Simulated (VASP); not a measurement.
Method: PBE GGA with D3 dispersion (Becke-Johnson damping), VASP's PBE PAW potentials (set 64) (plane waves; VASP).

A VASP calculation is set up with these files.

### INCAR
```
! general
SYSTEM  = MoS2 on Ni
PREC    = Normal
ENCUT   = 350
LREAL   = Auto
LASPH   = .TRUE.
SYMPREC = 1E-4

! electronic loop
EDIFF   = 1E-6
NELM    = 100
NELMIN  = 4
ALGO    = Normal
LMAXMIX = 4

! smearing
ISMEAR  = 1
SIGMA   = 0.1

! functional
GGA     = PE
IVDW    = 12

! spin
ISPIN   = 2
MAGMOM  = 28*0.7 12*0.0

! output
LWAVE   = .FALSE.
LCHARG  = .FALSE.
LORBIT  = 11
LVHAR   = .TRUE.

! other
LDIPOL  = .TRUE.
IDIPOL  = 3
DIPOL   = 0.5 0.5 0.5
```

POSCAR:
```
MoS2 on Ni
1.0
  6.3200000000   0.0000000000   0.0000000000
 -3.1600000000   5.4732800000   0.0000000000
  0.0000000000   0.0000000000  27.1702190000
Ni Mo S
28 4 8
Direct
  0.0000000000   0.0000000000   0.2758477624
  0.2376376031   0.0478981329   0.3524247289
  0.1881178978   0.2360437772   0.4310954680
  0.0000000000   0.0000000000   0.5170267679
  0.1427767861   0.4284684109   0.2758582466
  0.3801434714   0.4751041176   0.3522413761
  0.3333330000   0.6666670000   0.4285750560
  0.1405074552   0.4296180918   0.5044597010
  0.2856916248   0.8572232139   0.2758582466
  0.5248958824   0.9050393537   0.3522413761
  0.4770605803   0.0959308910   0.4282416035
  0.2891106367   0.8594925448   0.5044597010
  0.4285200138   0.2858090278   0.2755953066
  0.6666670000   0.3333330000   0.3515556499
  0.6188703107   0.5229394197   0.4282416035
  0.4288428119   0.2867936451   0.5048405431
  0.5715315891   0.7143083752   0.2758582466
  0.8102605297   0.7623623969   0.3524247289
  0.7639562228   0.9520741206   0.4310954680
  0.5703819082   0.7108893633   0.5044597010
  0.7141909722   0.1427109859   0.2755953066
  0.9521018671   0.1897394703   0.3524247289
  0.9040691090   0.3811296893   0.4282416035
  0.7132063549   0.1420491668   0.5048405431
  0.8572890141   0.5714799862   0.2755953066
  0.0949606463   0.6198565286   0.3522413761
  0.0479258794   0.8118821022   0.4310954680
  0.8579508332   0.5711571881   0.5048405431
  0.6666670000   0.3333330000   0.6600768290
  0.6664209629   0.8332162735   0.6594119424
  0.1667963106   0.3335790371   0.6594119424
  0.1667837265   0.8332036894   0.6594119424
  0.4987542257   0.4999691409   0.7178320915
  0.4995067579   0.4986746932   0.6007269650
  0.5000308591   0.9987850848   0.7178320915
  0.5013253068   0.0008320647   0.6007269650
  0.0012149152   0.5012457743   0.7178320915
  0.9991679353   0.5004932421   0.6007269650
  0.0000000000   0.0000000000   0.7175963083
  0.0000000000   0.0000000000   0.5984607076
```

File KPOINTS:
```
kpoints
0
Gamma
  5 5 1
0 0 0
```

POTCAR, in this order: Ni Mo S (PBE.64 set). Program: vasp_std. Read from the step before: WAVECAR.

The run wrote:

### OSZICAR
```
       N       E                     dE             d eps       ncg     rms          rms(c)
DAV:   1    -0.231810172120E+03   -0.23181E+03   -0.75670E-07  3063   0.752E-03    0.713E-03
DAV:   2    -0.231810203890E+03   -0.31770E-04   -0.45004E-05  4896   0.752E-02    0.110E-01
DAV:   3    -0.231810172576E+03    0.31314E-04   -0.57483E-05  4643   0.761E-02    0.501E-02
DAV:   4    -0.231810171996E+03    0.57976E-06   -0.99473E-06  3420   0.391E-02
   1 F= -.24788297E+03 E0= -.24788083E+03  d E =-.641743E-02  mag=    17.0125
```

### OUTCAR
```
------------------------ aborting loop because EDIFF is reached ----------------------------------------
 Edisp (eV)  -16.07280
  FORCE on cell =-STRESS in cart. coord.  units (eV):
  Direction    XX          YY          ZZ          XY          YZ          ZX
  --------------------------------------------------------------------------------------
  Total      10.75352    10.75352   -23.62278    -0.00003     0.00000     0.00000
  in kB      18.33172    18.33172   -40.27019    -0.00005     0.00000     0.00000
  external pressure =       -1.20 kB  Pullay stress =        0.00 kB
  volume of cell :      939.85
      direct lattice vectors                 reciprocal lattice vectors
     6.320000000  0.000000000  0.000000000     0.158227848  0.091352900  0.000000000
    -3.160000000  5.473280000  0.000000000     0.000000000  0.182705800  0.000000000
     0.000000000  0.000000000 27.170219000     0.000000000  0.000000000  0.036805003
 POSITION                                       TOTAL-FORCE (eV/Angst)
 -----------------------------------------------------------------------------------
      0.00000      0.00000      7.49484        -0.000000      0.000000      0.219096
      1.35051      0.26216      9.57546         0.008694     -0.009014      0.136371
      0.44301      1.29193     11.71296        -0.002243      0.018976     -0.112378
      0.00000      0.00000     14.04773        -0.000000     -0.000000      0.000443
     -0.45161      2.34513      7.49513         0.007097     -0.002716      0.214497
      0.90118      2.60038      9.57048        -0.022759      0.021646      0.076708
     -0.00000      3.64886     11.64448        -0.000000     -0.000000     -0.113991
     -0.46959      2.35142     13.70628        -0.008656      0.005540      0.066143
     -0.90325      4.69182      7.49513        -0.005901     -0.004788      0.214497
      0.45742      4.95353      9.57048        -0.007366     -0.030533      0.076708
      2.71188      0.52506     11.63542        -0.015574     -0.007688     -0.037525
     -0.88882      4.70424     13.70628         0.009126      0.004727      0.066143
      1.80509      1.56431      7.48798        -0.005282      0.003936      0.200433
      3.16000      1.82442      9.55184        -0.000000     -0.000000      0.054531
      2.25877      2.86219     11.63542         0.001129      0.017332     -0.037525
      1.80402      1.56970     13.71663        -0.012151     -0.007211      0.057204
      1.35487      3.90961      7.49513        -0.001196      0.007505      0.214497
      2.71178      4.17262      9.57546        -0.012153     -0.003022      0.136371
      1.81965      5.21097     11.71296        -0.015312     -0.011431     -0.112378
      1.35840      3.89090     13.70628        -0.000470     -0.010267      0.066143
      4.06272      0.78110      7.48798        -0.000767     -0.006543      0.200433
      5.41771      1.03850      9.57546         0.003459      0.012036      0.136371
      4.50935      2.08603     11.63542         0.014445     -0.009643     -0.037525
      4.05859      0.77747     13.71663         0.012321     -0.006918      0.057204
      3.61219      3.12787      7.48798         0.006050      0.002607      0.200433
     -1.35860      3.39265      9.57048         0.030125      0.008887      0.076708
     -2.26266      4.44366     11.71296         0.017555     -0.007545     -0.112378
      3.61739      3.12610     13.71663        -0.000169      0.014129      0.057204
      3.16000      1.82442     17.93443        -0.000000      0.000000     -0.346041
      1.57882      4.56043     17.91637         0.139789      0.006137     -0.303734
      0.00004      1.82577     17.91637        -0.064580     -0.124129     -0.303734
     -1.57885      4.56036     17.91637        -0.075209      0.117992     -0.303734
      1.57222      2.73647     19.50366         0.034692      0.023503     -0.302524
      1.58107      2.72939     16.32188         0.013816      0.013405      0.040338
      0.00403      5.46663     19.50366        -0.037700      0.018293     -0.302524
      3.16575      0.00455     16.32188        -0.018517      0.005263      0.040338
     -1.57626      2.74346     19.50366         0.003008     -0.041795     -0.302524
      4.73318      2.73934     16.32188         0.004701     -0.018668      0.040338
      0.00000      0.00000     19.49725        -0.000000      0.000000     -0.439769
      0.00000      0.00000     16.26031        -0.000000      0.000000      0.519130
 -----------------------------------------------------------------------------------
    total drift:                               -0.000040      0.000113      0.046775
  FREE ENERGIE OF THE ION-ELECTRON SYSTEM (eV)
  ---------------------------------------------------
  free  energy   TOTEN  =      -247.8829682011 eV

  energy  without entropy=     -247.8765507702  energy(sigma->0) =     -247.88082906

 total charge

# of ion       s       p       d       tot
------------------------------------------
    1        0.522   0.442   8.320   9.284
    2        0.519   0.542   8.338   9.399
    3        0.516   0.538   8.333   9.386
    4        0.490   0.493   8.346   9.328
    5        0.521   0.441   8.321   9.283
    6        0.519   0.544   8.337   9.400
    7        0.520   0.548   8.340   9.408
    8        0.515   0.455   8.348   9.318
    9        0.521   0.441   8.321   9.283
   10        0.519   0.544   8.337   9.400
   11        0.522   0.551   8.338   9.412
   12        0.515   0.455   8.348   9.318
   13        0.522   0.441   8.322   9.284
   14        0.524   0.552   8.337   9.413
   15        0.522   0.551   8.338   9.412
   16        0.512   0.455   8.349   9.317
   17        0.521   0.441   8.321   9.283
   18        0.519   0.542   8.338   9.399
   19        0.516   0.538   8.333   9.386
   20        0.515   0.455   8.348   9.318
   21        0.522   0.441   8.322   9.284
   22        0.519   0.542   8.338   9.399
   23        0.522   0.551   8.338   9.412
   24        0.512   0.455   8.349   9.317
   25        0.522   0.441   8.322   9.284
   26        0.519   0.544   8.337   9.400
   27        0.516   0.538   8.333   9.386
   28        0.512   0.455   8.349   9.317
   29        0.409   0.587   4.407   5.402
   30        0.406   0.581   4.402   5.389
   31        0.406   0.581   4.402   5.389
   32        0.406   0.581   4.402   5.389
   33        1.365   2.325   0.000   3.690
   34        1.367   2.304   0.000   3.671
   35        1.365   2.325   0.000   3.690
   36        1.367   2.304   0.000   3.671
   37        1.365   2.325   0.000   3.690
   38        1.367   2.304   0.000   3.671
   39        1.365   2.324   0.000   3.689
   40        1.349   2.316   0.000   3.665
--------------------------------------------------
tot         27.028  34.792 251.016 312.836

...
```
(Selected blocks of OUTCAR.)

This is a single-point run: its electronic loop converged, but the atoms were held fixed and are not relaxed, with forces up to 0.52 eV/Å.  The moments were started parallel, and other spin orders were not tried in this run.

The cell is a stack of two materials on one in-plane lattice, that of MoS2, to which the nickel slab is compressed in the plane.
